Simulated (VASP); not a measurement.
## LuP (zincblende): one GW calculation on PBE orbitals in two programs

```xyz
2
Lattice="0.0000 3.0687 3.0687 3.0687 0.0000 3.0687 3.0687 3.0687 0.0000" Properties=species:S:1:pos:R:3 pbc="T T T"
Lu    0.0000    0.0000    0.0000
P     1.5344    1.5344    1.5344
```

Datasets and cutoffs are each program's own. VASP's cell holds 30 valence electrons and the unnamed code's 30. Both sum 241 empty bands with a screening cutoff of 150 eV, short of the basis and mesh limit, and the G₀W₀ gap is that of the linearised levels of the first step.

Cutoffs: 450 eV in VASP, 420 eV in the unnamed code. k meshes: 4×4×4 and 4×4×4.

```csv
,VASP,unnamed code
PBE gap on the mesh,1.67 eV,1.68 eV
G₀W₀ gap on the mesh,2.66 eV,2.47 eV
```

Run time: the VASP run behind this (2 atoms in its input) took 41 min on one MPI rank of Intel Xeon Platinum 8488C. Command: `mpirun -np 1 vasp_std`. The host was shared with other jobs, which can slow a run.
